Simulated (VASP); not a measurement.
A convergence study with VASP on CaF2 (space group no. 225 when undisturbed): one setting is varied, all else stays as given below, so the limit is that of these other settings. One atom is moved off its site, so that forces are finite.

```xyz
3
Lattice="0.0000 2.7437 2.7437 2.7437 0.0000 2.7437 2.7437 2.7437 0.0000" Properties=species:S:1:pos:R:3 pbc="T T T"
Ca     0.0000     0.0000     0.0500
F      1.3718     1.3718     1.3718
F      4.1155     4.1155     4.1155
```

Level of theory: PBE GGA, VASP's PBE PAW potentials (set 64) (plane waves; VASP). The tightest run used: 400 eV cut-off, 15×15×15 Γ-centred mesh, Fermi-Dirac smearing of 0.020 eV, potentials Ca_sv F.

Gaps are read on the run's mesh, which can miss a band edge. At 400 eV the plane-wave basis is not converged for stress: the large negative pressures are mostly Pulay stress, not PBE's true pressure for this cell, and the uneven scatter between the meshes from 4×4×4 on is mostly the basis too, as the set of plane waves changes with the k-points. It doesn't show how fine a mesh this wide-gap insulator needs at a converged cut-off.

**Question.** The settings run are 2×2×2 mesh; 3×3×3 mesh; 4×4×4 mesh; 5×5×5 mesh; 6×6×6 mesh; 7×7×7 mesh; 9×9×9 mesh; 10×10×10 mesh; 11×11×11 mesh; 12×12×12 mesh; 13×13×13 mesh; 15×15×15 mesh. From which on does the stress (every component) stay within 0.1 GPa of the tightest run?

**Answer.** From 7×7×7 mesh on: it is off by 0.05 there and by no more than 0.1 in any finer run, while 6×6×6 mesh is off by 0.13. The 5×5×5 mesh is off by only 0.02, so this limit reflects the scatter from the 400 eV basis more than the sampling of the bands.
```json
[
 {"setting": "2×2×2 mesh", "E (eV/atom)": "-5.7795", "pressure (GPa)": "-6.74", "largest force (eV/Å)": "0.208", "gap on the mesh (eV)": "7.207", "irreducible k-points": "4", "difference judged (GPa)": "0.30"},
 {"setting": "3×3×3 mesh", "E (eV/atom)": "-5.7891", "pressure (GPa)": "-7.25", "largest force (eV/Å)": "0.214", "gap on the mesh (eV)": "7.380", "irreducible k-points": "6", "difference judged (GPa)": "0.21"},
 {"setting": "4×4×4 mesh", "E (eV/atom)": "-5.7900", "pressure (GPa)": "-7.22", "largest force (eV/Å)": "0.216", "gap on the mesh (eV)": "7.223", "irreducible k-points": "13", "difference judged (GPa)": "0.18"},
 {"setting": "5×5×5 mesh", "E (eV/atom)": "-5.7923", "pressure (GPa)": "-7.06", "largest force (eV/Å)": "0.216", "gap on the mesh (eV)": "7.285", "irreducible k-points": "18", "difference judged (GPa)": "0.02"},
 {"setting": "6×6×6 mesh", "E (eV/atom)": "-5.7906", "pressure (GPa)": "-7.17", "largest force (eV/Å)": "0.215", "gap on the mesh (eV)": "7.223", "irreducible k-points": "30", "difference judged (GPa)": "0.13"},
 {"setting": "7×7×7 mesh", "E (eV/atom)": "-5.7932", "pressure (GPa)": "-6.99", "largest force (eV/Å)": "0.216", "gap on the mesh (eV)": "7.252", "irreducible k-points": "40", "difference judged (GPa)": "0.05"},
 {"setting": "9×9×9 mesh", "E (eV/atom)": "-5.7924", "pressure (GPa)": "-7.05", "largest force (eV/Å)": "0.215", "gap on the mesh (eV)": "7.240", "irreducible k-points": "75", "difference judged (GPa)": "0.01"},
 {"setting": "10×10×10 mesh", "E (eV/atom)": "-5.7926", "pressure (GPa)": "-7.03", "largest force (eV/Å)": "0.215", "gap on the mesh (eV)": "7.222", "irreducible k-points": "102", "difference judged (GPa)": "0.01"},
 {"setting": "11×11×11 mesh", "E (eV/atom)": "-5.7929", "pressure (GPa)": "-7.01", "largest force (eV/Å)": "0.215", "gap on the mesh (eV)": "7.233", "irreducible k-points": "126", "difference judged (GPa)": "0.03"},
 {"setting": "12×12×12 mesh", "E (eV/atom)": "-5.7922", "pressure (GPa)": "-7.06", "largest force (eV/Å)": "0.215", "gap on the mesh (eV)": "7.222", "irreducible k-points": "163", "difference judged (GPa)": "0.02"},
 {"setting": "13×13×13 mesh", "E (eV/atom)": "-5.7927", "pressure (GPa)": "-7.02", "largest force (eV/Å)": "0.215", "gap on the mesh (eV)": "7.230", "irreducible k-points": "196", "difference judged (GPa)": "0.02"},
 {"setting": "15×15×15 mesh", "E (eV/atom)": "-5.7925", "pressure (GPa)": "-7.04", "largest force (eV/Å)": "0.215", "gap on the mesh (eV)": "7.228", "irreducible k-points": "288", "difference judged (GPa)": "0.00"}
]
```

Left out are rungs that failed or repeat a setting and relaxations that didn't move; long series are thinned to 24 rows.

The structure is a typed CaF2 crystal (space group no. 225). The cell was not relaxed at this level, it is distorted from the ideal structure.
